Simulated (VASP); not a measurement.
VASP input:

POSCAR:
```
NiTe2
1
    3.8674100000     0.0000000000     0.0000000000
   -1.9337050000     3.3492750000     0.0000000000
    0.0000000000     0.0000000000     5.3618500000
Ni Te
1 2
Direct
  0.0000000000   0.0000000000   0.0000000000
  0.3333330000   0.6666670000   0.2419200000
  0.6666670000   0.3333330000   0.7580800000
```

### INCAR
```
SYSTEM = NiTe2
PREC = Accurate
ENCUT = 400
EDIFF = 1E-6
NELM = 25
ALGO = VeryFast
LREAL = .FALSE.
LASPH = .TRUE.
ISMEAR = 1
SIGMA = 0.1
GGA = PE
LMAXMIX = 4
LWAVE = .FALSE.
LCHARG = .FALSE.
ISIF = 2
HFSCREEN = 0.2
AEXX = 0.25
LHFCALC = .TRUE.
PRECFOCK = Fast
ISYM = 3
```

### KPOINTS
```
Automatic mesh
0
Gamma
2 2 2
0 0 0
```

POTCAR, in this order: Ni Te (PBE.64 set). Program: vasp_std.

The run wrote:

**standard output**
```
 POSCAR found type information on POSCAR NiTe
 POSCAR found :  2 types and       3 ions
 Reading from existing POTCAR
 Reading from existing POTCAR
 LDA part: xc-table for (Slater+PW92), standard interpolation
 POSCAR, INCAR and KPOINTS ok, starting setup
 WAVECAR not read
 entering main loop
       N       E                     dE             d eps       ncg     rms          rms(c)
RMM:   1    -0.254004083284E+04   -0.25400E+04   -0.64581E+03    60   0.100E+03
RMM:   2    -0.263581463321E+04   -0.95774E+02   -0.12594E+03    60   0.243E+02
RMM:   3    -0.264744000188E+04   -0.11625E+02   -0.24745E+02    60   0.136E+02
RMM:   4    -0.265149440648E+04   -0.40544E+01   -0.72621E+01    60   0.748E+01
RMM:   5    -0.265206783772E+04   -0.57343E+00   -0.40626E+01    60   0.576E+01
RMM:   6    -0.265234186787E+04   -0.27403E+00   -0.32084E+01    60   0.610E+01
RMM:   7    -0.265337383345E+04   -0.10320E+01   -0.28669E+01    60   0.409E+01
RMM:   8    -0.265309208419E+04    0.28175E+00   -0.40042E+01    60   0.697E+01
RMM:   9    -0.265149889444E+04    0.15932E+01   -0.14026E+00   201   0.387E+01
RMM:  10    -0.265187934806E+04   -0.38045E+00    0.76763E-01   212   0.185E+01
RMM:  11    -0.265194739453E+04   -0.68046E-01    0.80238E-01   215   0.187E+01
RMM:  12    -0.265202415900E+04   -0.76764E-01    0.82175E-02   215   0.189E+01    0.108E+02
RMM:  13     0.511668483473E+02    0.27032E+04   -0.88061E+01   235   0.958E+01    0.430E+01
RMM:  14     0.222745425788E+02   -0.28892E+02   -0.39934E+02   240   0.283E+02    0.169E+02
RMM:  15     0.624718168740E+02    0.40197E+02   -0.20236E+02   234   0.160E+02    0.772E+01
RMM:  16     0.544416410795E+02   -0.80302E+01   -0.88773E+01   236   0.131E+02    0.489E+01
RMM:  17     0.725563230179E+02    0.18115E+02   -0.58056E+01   225   0.104E+02    0.384E+01
RMM:  18     0.696968145321E+02   -0.28595E+01   -0.19010E+00   212   0.176E+01    0.209E+01
RMM:  19     0.703016249017E+02    0.60481E+00   -0.18016E+00   219   0.218E+01    0.125E+01
RMM:  20     0.700053965106E+02   -0.29623E+00   -0.79390E-01   215   0.168E+01    0.652E+00
RMM:  21     0.703186449671E+02    0.31325E+00   -0.10155E+00   219   0.206E+01    0.499E+00
RMM:  22     0.700696759456E+02   -0.24897E+00   -0.10022E+00   219   0.166E+01    0.322E+00
RMM:  23     0.703369137799E+02    0.26724E+00   -0.83529E-01   224   0.202E+01    0.448E+00
RMM:  24     0.701191030476E+02   -0.21781E+00   -0.11512E+00   224   0.169E+01    0.306E+00
RMM:  25     0.703870978800E+02    0.26799E+00   -0.57416E-01   227   0.209E+01

 -----------------------------------------------------------------------------
|                                                                             |
|           W    W    AA    RRRRR   N    N  II  N    N   GGGG   !!!           |
|           W    W   A  A   R    R  NN   N  II  NN   N  G    G  !!!           |
|           W    W  A    A  R    R  N N  N  II  N N  N  G       !!!           |
|           W WW W  AAAAAA  RRRRR   N  N N  II  N  N N  G  GGG   !            |
|           WW  WW  A    A  R   R   N   NN  II  N   NN  G    G                |
|           W    W  A    A  R    R  N    N  II  N    N   GGGG   !!!           |
|                                                                             |
|     The electronic self-consistency was not achieved in the given           |
|     number of steps (NELM). The forces and other quantities evaluated       |
|     might not be reliable so examine the results carefully. If you find     |
|     spurious results, we suggest increasing NELM, if you were close to      |
|     convergence or switching to a different ALGO or adjusting the           |
|     density mixing parameters otherwise.                                    |
|                                                                             |
 -----------------------------------------------------------------------------

   1 F= 0.70387098E+02 E0= 0.70389627E+02  d E =-.758645E-02
```

**OUTCAR**
```
------------------------ aborting loop EDIFF was not reached (unconverged)  ----------------------------
  FORCE on cell =-STRESS in cart. coord.  units (eV):
  Direction    XX          YY          ZZ          XY          YZ          ZX
  --------------------------------------------------------------------------------------
  Total      -54.8270981    -54.8270881    -58.7479650      0.0000000     -0.0000000     -0.0000000
  in kB    -1264.7950547  -1264.7948229  -1355.2447253      0.0000000     -0.0000000     -0.0000000
  external PRESSURE =   -1294.9448676 kB  Pullay stress =       0.0000000 kB
  volume of cell :       69.45
      direct lattice vectors                 reciprocal lattice vectors
     3.867410000  0.000000000  0.000000000     0.258570982  0.149286040  0.000000000
    -1.933705000  3.349275000  0.000000000     0.000000000  0.298572079  0.000000000
     0.000000000  0.000000000  5.361850000     0.000000000  0.000000000  0.186502793
 POSITION                                       TOTAL-FORCE (eV/Angst)
 -----------------------------------------------------------------------------------
      0.00000      0.00000      0.00000         0.000000      0.000000      0.000000
     -0.00000      2.23285      1.29714        -0.000000      0.000000      3.594859
      1.93371      1.11642      4.06471         0.000000     -0.000000     -3.594859
 -----------------------------------------------------------------------------------
    total drift:                               -0.082250      0.124928      0.002080
  FREE ENERGIE OF THE ION-ELECTRON SYSTEM (eV)
  ---------------------------------------------------
  free  energy   TOTEN  =        70.3870978800 eV

  energy  without entropy=       70.3946843284  energy(sigma->0) =       70.38962670

  exchange ACFDT corr.  =        -0.06140811  see jH, gK, PRB 81, 115126
```
(Selected blocks of OUTCAR.)

Q: Read the log: what went wrong, and how is it fixed?

A: The cause: a hybrid functional was run with ALGO = VeryFast. The run did not converge; its last values are not results. Against the sound run, the energy per atom (σ→0) increases by 28.301 eV/atom; the pressure drops by 128.94 GPa; the largest force goes up by 3.412 eV/Å. To mend it, set ALGO = Normal and raise NELM from 25 to 100: the mended run needed 39 steps.

The mended run (HSE06 screened hybrid, plane waves, VASP's PBE PAW potentials (set 64)) converges, and its OSZICAR ends with
```
   1 F= -.14511960E+02 E0= -.14512721E+02  d E =0.228179E-02
```

The structure comes from a computed database's NiTe2 entry (P-3m1); how it stands against other phases isn't given here. The cell was not relaxed at this level, and the 2×2×2 mesh is coarse for a metal, so the mended energy is not converged with k-points. The run is not spin-polarised, so no magnetic state was tried.
